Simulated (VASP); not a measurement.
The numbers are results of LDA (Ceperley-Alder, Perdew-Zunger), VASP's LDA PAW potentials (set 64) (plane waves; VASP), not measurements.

The input files of a VASP run:

### QPOINTS
```
k-points along high-symmetry lines
13
Line-mode
Cartesian
  0.000000   0.000000   0.000000 ! GAMMA
  0.000000   0.181525   0.000000 ! X

  0.000000   0.181525   0.000000 ! X
  0.045381   0.181525   0.045381 ! U

  0.136143   0.136143   0.000000 ! K
  0.000000   0.000000   0.000000 ! GAMMA

  0.000000   0.000000   0.000000 ! GAMMA
  0.090762   0.090762   0.090762 ! L

  0.090762   0.090762   0.090762 ! L
  0.090762   0.181525   0.000000 ! W

  0.090762   0.181525   0.000000 ! W
  0.000000   0.181525   0.000000 ! X
```

INCAR:
```
SYSTEM = Si
PREC = Accurate; ENCUT = 400; LREAL = .FALSE.
LASPH = .TRUE.
EDIFF = 1E-7; NELM = 100; ALGO = Normal
ISMEAR = 0; SIGMA = 0.05
IBRION = 6; NSW = 1; ISIF = 2
POTIM = 0.015; NFREE = 2
LWAVE = .FALSE.; LCHARG = .FALSE.
LPHON_DISPERSION = .TRUE.
```

File KPOINTS:
```
Automatic mesh
0
Gamma
2 2 2
0 0 0
```

### POSCAR
```
Si
1
    0.0000000000     8.2633461543     8.2633461543
    8.2633461543     0.0000000000     8.2633461543
    8.2633461543     8.2633461543     0.0000000000
Si
54
Direct
  0.0000000000   0.0000000000   0.0000000000
  0.0000000000   0.0000000000   0.3333333333
  0.0000000000   0.0000000000   0.6666666667
  0.0000000000   0.3333333333   0.0000000000
  0.0000000000   0.3333333333   0.3333333333
  0.0000000000   0.3333333333   0.6666666667
  0.0000000000   0.6666666667   0.0000000000
  0.0000000000   0.6666666667   0.3333333333
  0.0000000000   0.6666666667   0.6666666667
  0.3333333333   0.0000000000   0.0000000000
  0.3333333333   0.0000000000   0.3333333333
  0.3333333333   0.0000000000   0.6666666667
  0.3333333333   0.3333333333   0.0000000000
  0.3333333333   0.3333333333   0.3333333333
  0.3333333333   0.3333333333   0.6666666667
  0.3333333333   0.6666666667   0.0000000000
  0.3333333333   0.6666666667   0.3333333333
  0.3333333333   0.6666666667   0.6666666667
  0.6666666667   0.0000000000   0.0000000000
  0.6666666667   0.0000000000   0.3333333333
  0.6666666667   0.0000000000   0.6666666667
  0.6666666667   0.3333333333   0.0000000000
  0.6666666667   0.3333333333   0.3333333333
  0.6666666667   0.3333333333   0.6666666667
  0.6666666667   0.6666666667   0.0000000000
  0.6666666667   0.6666666667   0.3333333333
  0.6666666667   0.6666666667   0.6666666667
  0.0833333333   0.0833333333   0.0833333333
  0.0833333333   0.0833333333   0.4166666667
  0.0833333333   0.0833333333   0.7500000000
  0.0833333333   0.4166666667   0.0833333333
  0.0833333333   0.4166666667   0.4166666667
  0.0833333333   0.4166666667   0.7500000000
  0.0833333333   0.7500000000   0.0833333333
  0.0833333333   0.7500000000   0.4166666667
  0.0833333333   0.7500000000   0.7500000000
  0.4166666667   0.0833333333   0.0833333333
  0.4166666667   0.0833333333   0.4166666667
  0.4166666667   0.0833333333   0.7500000000
  0.4166666667   0.4166666667   0.0833333333
  0.4166666667   0.4166666667   0.4166666667
  0.4166666667   0.4166666667   0.7500000000
  0.4166666667   0.7500000000   0.0833333333
  0.4166666667   0.7500000000   0.4166666667
  0.4166666667   0.7500000000   0.7500000000
  0.7500000000   0.0833333333   0.0833333333
  0.7500000000   0.0833333333   0.4166666667
  0.7500000000   0.0833333333   0.7500000000
  0.7500000000   0.4166666667   0.0833333333
  0.7500000000   0.4166666667   0.4166666667
  0.7500000000   0.4166666667   0.7500000000
  0.7500000000   0.7500000000   0.0833333333
  0.7500000000   0.7500000000   0.4166666667
  0.7500000000   0.7500000000   0.7500000000
```

POTCAR, in this order: Si (LDA.64 set). Program: vasp_std.

Output of the run:

File OSZICAR:
```
       N       E                     dE             d eps       ncg     rms          rms(c)
DAV:   1     0.472532005229E+03    0.47253E+03   -0.70150E+04   816   0.106E+03
DAV:   2    -0.272929968313E+03   -0.74546E+03   -0.71312E+03  1000   0.171E+02
DAV:   3    -0.325193550498E+03   -0.52264E+02   -0.51608E+02  1000   0.417E+01
DAV:   4    -0.326514017210E+03   -0.13205E+01   -0.13116E+01   992   0.824E+00
DAV:   5    -0.326558408813E+03   -0.44392E-01   -0.44312E-01  1000   0.139E+00    0.247E+01
DAV:   6    -0.322175585026E+03    0.43828E+01   -0.24220E+00   936   0.257E+00    0.148E+01
DAV:   7    -0.320102806630E+03    0.20728E+01   -0.50051E+00   888   0.369E+00    0.932E-01
DAV:   8    -0.320106665111E+03   -0.38585E-02   -0.30995E-01   920   0.115E+00    0.324E-01
DAV:   9    -0.320105106353E+03    0.15588E-02   -0.84647E-03  1008   0.184E-01    0.321E-01
DAV:  10    -0.320105431178E+03   -0.32483E-03   -0.34219E-04   936   0.426E-02    0.142E-01
DAV:  11    -0.320105385920E+03    0.45258E-04   -0.44517E-04   928   0.404E-02    0.467E-02
DAV:  12    -0.320105387989E+03   -0.20688E-05   -0.14718E-05   976   0.893E-03    0.241E-02
DAV:  13    -0.320105387917E+03    0.71541E-07   -0.32322E-06   960   0.306E-03    0.130E-02
DAV:  14    -0.320105387851E+03    0.66533E-07   -0.20350E-07   632   0.101E-03
   1 F= -.32010539E+03 E0= -.32010539E+03  d E =-.425200E-11
 Found     1 degrees of freedom:
       N       E                     dE             d eps       ncg     rms          rms(c)
DAV:   1    -0.320103826258E+03    0.15617E-02   -0.53676E-02  1464   0.426E-01    0.118E-01
DAV:   2    -0.320104088246E+03   -0.26199E-03   -0.31324E-03  1656   0.109E-01    0.397E-02
DAV:   3    -0.320104060712E+03    0.27534E-04   -0.10134E-04  1624   0.220E-02    0.229E-02
DAV:   4    -0.320104053531E+03    0.71807E-05   -0.39974E-05  1592   0.114E-02    0.684E-03
DAV:   5    -0.320104053659E+03   -0.12782E-06   -0.52748E-06  1640   0.471E-03    0.544E-03
DAV:   6    -0.320104053663E+03   -0.37853E-08   -0.34976E-07  1408   0.127E-03
   2 F= -.32010405E+03 E0= -.32010405E+03  d E =-.385723E-11
       N       E                     dE             d eps       ncg     rms          rms(c)
DAV:   1    -0.320103392637E+03    0.66102E-03   -0.17482E-01  1400   0.716E-01    0.216E-01
DAV:   2    -0.320104172645E+03   -0.78001E-03   -0.10043E-02  1656   0.196E-01    0.768E-02
DAV:   3    -0.320104072434E+03    0.10021E-03   -0.39133E-04  1616   0.419E-02    0.414E-02
DAV:   4    -0.320104053794E+03    0.18640E-04   -0.12813E-04  1600   0.206E-02    0.139E-02
DAV:   5    -0.320104053793E+03    0.64574E-09   -0.12599E-05  1648   0.762E-03    0.976E-03
DAV:   6    -0.320104053745E+03    0.47958E-07   -0.11188E-06  1680   0.217E-03    0.484E-03
DAV:   7    -0.320104053617E+03    0.12817E-06   -0.36793E-07  1416   0.116E-03    0.214E-03
DAV:   8    -0.320104053621E+03   -0.41473E-08   -0.12895E-07  1024   0.660E-04
   3 F= -.32010405E+03 E0= -.32010405E+03  d E =-.601148E-11
```

**OUTCAR**
```
------------------------ aborting loop because EDIFF is reached ----------------------------------------
  FORCE on cell =-STRESS in cart. coord.  units (eV):
  Direction    XX          YY          ZZ          XY          YZ          ZX
  --------------------------------------------------------------------------------------
  Total      -34.8032059    -34.7997662    -34.7997662     -0.0000000     -0.1108268      0.0000000
  in kB      -49.4119508    -49.4070672    -49.4070672     -0.0000000     -0.1573467      0.0000000
  external PRESSURE =     -49.4086951 kB  Pullay stress =       0.0000000 kB
  volume of cell :     1128.49
      direct lattice vectors                 reciprocal lattice vectors
     0.000000000  8.263346154  8.263346154    -0.060508176  0.060508176  0.060508176
     8.263346154  0.000000000  8.263346154     0.060508176 -0.060508176  0.060508176
     8.263346154  8.263346154  0.000000000     0.060508176  0.060508176 -0.060508176
 POSITION                                       TOTAL-FORCE (eV/Angst)
 -----------------------------------------------------------------------------------
     -0.01500      0.00000      0.00000         0.178214     -0.000000     -0.000000
      2.75445      2.75445      0.00000        -0.002443     -0.003033     -0.001028
      5.50890      5.50890      0.00000        -0.002459     -0.003045      0.001063
      2.75445      0.00000      2.75445        -0.002443     -0.001028     -0.003033
      5.50890      2.75445      2.75445        -0.000489     -0.000659     -0.000659
      8.26335      5.50890      2.75445         0.007755      0.001068     -0.001068
      5.50890      0.00000      5.50890        -0.002459      0.001063     -0.003045
      8.26335      2.75445      5.50890         0.007755     -0.001068      0.001068
     11.01779      5.50890      5.50890        -0.000474     -0.000682     -0.000682
      0.00000      2.75445      2.75445         0.007728      0.001025      0.001025
      2.75445      5.50890      2.75445        -0.000463     -0.000681      0.000681
      5.50890      8.26335      2.75445        -0.002459     -0.001063      0.003045
      2.75445      2.75445      5.50890        -0.000463      0.000681     -0.000681
      5.50890      5.50890      5.50890        -0.000489      0.000659      0.000659
      8.26335      8.26335      5.50890        -0.000570     -0.000001     -0.000041
      5.50890      2.75445      8.26335        -0.002459      0.003045     -0.001063
      8.26335      5.50890      8.26335        -0.000570     -0.000041     -0.000001
     11.01779      8.26335      8.26335        -0.000428      0.000000     -0.000000
      0.00000      5.50890      5.50890         0.007728     -0.001025     -0.001025
      2.75445      8.26335      5.50890        -0.002443      0.001028      0.003033
      5.50890     11.01779      5.50890        -0.000484     -0.000663      0.000663
      2.75445      5.50890      8.26335        -0.002443      0.003033      0.001028
      5.50890      8.26335      8.26335        -0.000509      0.000000     -0.000000
      8.26335     11.01779      8.26335        -0.000570      0.000041      0.000001
      5.50890      5.50890     11.01779        -0.000484      0.000663     -0.000663
      8.26335      8.26335     11.01779        -0.000570      0.000001      0.000041
     11.01779     11.01779     11.01779        -0.000474      0.000682      0.000682
      1.37722      1.37722      1.37722        -0.044496     -0.026358     -0.026358
      4.13167      4.13167      1.37722        -0.000364      0.000032     -0.000048
      6.88612      6.88612      1.37722        -0.045156     -0.027509      0.027509
      4.13167      1.37722      4.13167        -0.000364     -0.000048      0.000032
      6.88612      4.13167      4.13167        -0.005020     -0.000000     -0.000000
      9.64057      6.88612      4.13167         0.000730      0.000967      0.000627
      6.88612      1.37722      6.88612        -0.045156      0.027509     -0.027509
      9.64057      4.13167      6.88612         0.000730      0.000627      0.000967
     12.39502      6.88612      6.88612         0.000063      0.000625      0.000625
      1.37722      4.13167      4.13167        -0.005051      0.000000      0.000000
      4.13167      6.88612      4.13167        -0.000364      0.000048     -0.000032
      6.88612      9.64057      4.13167         0.000723      0.000971     -0.000634
      4.13167      4.13167      6.88612        -0.000364     -0.000032      0.000048
      6.88612      6.88612      6.88612         0.000451      0.000078      0.000078
      9.64057      9.64057      6.88612         0.000431      0.000058     -0.000058
      6.88612      4.13167      9.64057         0.000723     -0.000634      0.000971
      9.64057      6.88612      9.64057         0.000431     -0.000058      0.000058
     12.39502      9.64057      9.64057         0.000063     -0.000625     -0.000625
      1.37722      6.88612      6.88612        -0.044496      0.026358      0.026358
      4.13167      9.64057      6.88612         0.000062      0.000640     -0.000640
      6.88612     12.39502      6.88612         0.000723      0.000634     -0.000971
      4.13167      6.88612      9.64057         0.000062     -0.000640      0.000640
      6.88612      9.64057      9.64057         0.000451     -0.000078     -0.000078
      9.64057     12.39502      9.64057         0.000730     -0.000627     -0.000967
      6.88612      6.88612     12.39502         0.000723     -0.000971      0.000634
      9.64057      9.64057     12.39502         0.000730     -0.000967     -0.000627
     12.39502     12.39502     12.39502         0.000464      0.000000     -0.000000
 -----------------------------------------------------------------------------------
    total drift:                                0.000003      0.000000      0.000000
  FREE ENERGIE OF THE ION-ELECTRON SYSTEM (eV)
  ---------------------------------------------------
  free  energy   TOTEN  =      -320.1040536214 eV

  energy  without entropy=     -320.1040536214  energy(sigma->0) =     -320.10405362
```
(Selected blocks of OUTCAR.)

The cell is a 3×3×3 supercell, built from Si (diamond) and deliberately stretched to about 1.06 times its equilibrium volume, for a series of phonons against volume. Hence the negative pressure. The OUTCAR blocks are those of the last displaced geometry.
